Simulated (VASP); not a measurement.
Computed with LDA (Ceperley-Alder, Perdew-Zunger), VASP's LDA PAW potentials (set 64) (plane waves; VASP).

VASP ran on this input.

**POSCAR**
```
PtTe2
1.0
  2.0134476443  -3.4873932422   0.0000000000
  2.0134476443   3.4873932422   0.0000000000
  0.0000000000   0.0000000000   5.0648016622
Te Pt
2 1
direct
  0.3333330000   0.6666670000   0.2640619261
  0.6666670000   0.3333330000   0.7359380739
  1.0000000000   0.0000000000   1.0000000000
```

File KPOINTS:
```
k-points along high-symmetry lines
10
Line-mode
Reciprocal
  0.000000   0.000000   0.000000 ! GAMMA
  0.500000   0.000000   0.000000 ! M

  0.500000   0.000000   0.000000 ! M
  0.333333   0.333333   0.000000 ! K

  0.333333   0.333333   0.000000 ! K
  0.000000   0.000000   0.000000 ! GAMMA

  0.000000   0.000000   0.000000 ! GAMMA
  0.000000   0.000000   0.500000 ! A

  0.000000   0.000000   0.500000 ! A
  0.500000   0.000000   0.500000 ! L

  0.500000   0.000000   0.500000 ! L
  0.333333   0.333333   0.500000 ! H

  0.333333   0.333333   0.500000 ! H
  0.000000   0.000000   0.500000 ! A

  0.500000   0.000000   0.500000 ! L
  0.500000   0.000000   0.000000 ! M

  0.333333   0.333333   0.500000 ! H
  0.333333   0.333333   0.000000 ! K
```

**INCAR**
```
LORBIT = 11   ! lm-projected
LASPH = .True.   ! aspherical one-centre terms
NELM = 100   ! most electronic steps
SYSTEM = PtTe2
SIGMA = 0.05   ! width (eV)
EDIFF = 1E-7   ! SCF stop (eV)
ICHARG = 11   ! fixed density
LWAVE = .False.
ENCUT = 520   ! plane-wave cut-off (eV)
LREAL = .False.   ! projection in real space or not
PREC = Accurate
LCHARG = .False.
ISMEAR = 0   ! Gaussian
LMAXMIX = 6   ! l cut-off of mixed one-centre charges
ALGO = Normal   ! blocked Davidson
```

POTCAR, in this order: Te Pt (LDA.64 set). Program: vasp_std. Read from the step before: CHGCAR.

What VASP printed:

**OUTCAR**
```
 ion  position               nearest neighbor table
   1  0.333  0.667  0.264-   3 2.68   3 2.68   3 2.68   2 3.33   2 3.33   2 3.33   2 3.54   2 3.54
                             2 3.54
   2  0.667  0.333  0.736-   3 2.68   3 2.68   3 2.68   1 3.33   1 3.33   1 3.33   1 3.54   1 3.54
                             1 3.54
   3  0.000  0.000  0.000-   1 2.68   2 2.68   2 2.68   1 2.68   2 2.68   1 2.68
  LATTYP: Found a hexagonal cell.
 ALAT       =     4.0268949629
 C/A-ratio  =     1.2577436732
 Subroutine PRICEL returns:
 Original cell was already a primitive cell.
 Subroutine GETGRP returns: Found 12 space group operations
The static configuration has the point symmetry D_3d.
The dynamic configuration has the point symmetry D_3d.
 Subroutine INISYM returns: Found 12 space group operations
   k-points           NKPTS =     90   k-points in BZ     NKDIM =     90   number of bands    NBANDS=     15
   number of dos      NEDOS =    301   number of ions     NIONS =      3
   total plane-waves  NPLWV =  36000
   dimension x,y,z NGX =    30 NGY =   30 NGZ =   40
   dimension x,y,z NGXF=    60 NGYF=   60 NGZF=   80
   ions per type =               2   1
   PREC   = accura    normal or accurate (medium, high low for compatibility)
   ISTART =      0    job   : 0-new  1-cont  2-samecut
   ICHARG =     11    charge: 1-file 2-atom 10-const
   ISPIN  =      1    spin polarized calculation?
...
```

### OSZICAR
```
       N       E                     dE             d eps       ncg     rms          rms(c)
DAV:   1     0.111193241721E+03    0.11119E+03   -0.94978E+03  2708   0.125E+03
DAV:   2    -0.110773676301E+02   -0.12227E+03   -0.11917E+03  3387   0.220E+02
DAV:   3    -0.158292616251E+02   -0.47519E+01   -0.46696E+01  3316   0.457E+01
DAV:   4    -0.158956527082E+02   -0.66391E-01   -0.66039E-01  3537   0.591E+00
DAV:   5    -0.158967135610E+02   -0.10609E-02   -0.10608E-02  3400   0.663E-01
DAV:   6    -0.158967553644E+02   -0.41803E-04   -0.41802E-04  3844   0.104E-01
DAV:   7    -0.158967564341E+02   -0.10698E-05   -0.10710E-05  3310   0.133E-02
DAV:   8    -0.158967564833E+02   -0.49119E-07   -0.49242E-07  3028   0.240E-03
   1 F= -.15896756E+02 E0= -.15895514E+02  d E =-.248398E-02
```

### OUTCAR
```
 val. band max:        8.9550059657   @ k =   0.0741   0.0741   0.5000

 cond. band min:       8.9721584177   @ k =   0.1481   0.1481   0.5000



 k-point     1 :       0.0000    0.0000    0.0000
  band No.  band energies     occupation
      1      -5.2828      2.00000
      2      -1.5641      2.00000
      3       2.1112      2.00000
      4       3.1306      2.00000
      5       3.1306      2.00000
      6       5.1641      2.00000
      7       5.1642      2.00000
      8       6.3069      2.00000
      9       8.4952      2.00000
     10       8.4953      2.00000
     11       9.8519      0.00000
     12       9.8520      0.00000
     13      10.6681      0.00000
     14      11.4700      0.00000
     15      13.2559      0.00000

 k-point     2 :       0.0556    0.0000    0.0000
  band No.  band energies     occupation
      1      -5.2486      2.00000
      2      -1.5888      2.00000
      3       2.1509      2.00000
      4       3.1494      2.00000
      5       3.1642      2.00000
      6       5.1367      2.00000
      7       5.1474      2.00000
      8       6.2663      2.00000
      9       8.2102      2.00000
     10       8.3580      2.00000
     11       9.6007      0.00000
     12       9.9749      0.00000
     13      10.8197      0.00000
     14      11.7427      0.00000
     15      13.4421      0.00000

 k-point     3 :       0.1111    0.0000    0.0000
  band No.  band energies     occupation
      1      -5.1467      2.00000
      2      -1.6599      2.00000
      3       2.2680      2.00000
      4       3.2048      2.00000
      5       3.2610      2.00000
      6       5.0447      2.00000
      7       5.1013      2.00000
      8       6.1293      2.00000
      9       7.6224      2.00000
     10       8.0399      2.00000
     11       9.1666      0.00000
     12      10.2506      0.00000
     13      10.9337      0.00000
     14      12.3465      0.00000
     15      13.7382      0.00000

...
```

The density is held fixed in this step, so its total energy and stress have no physical meaning. Unless said otherwise, spin-orbit coupling is left out, though it shifts the bands of the heavy elements here.

The compound is PtTe2 in the 1T layered structure. It was relaxed first.
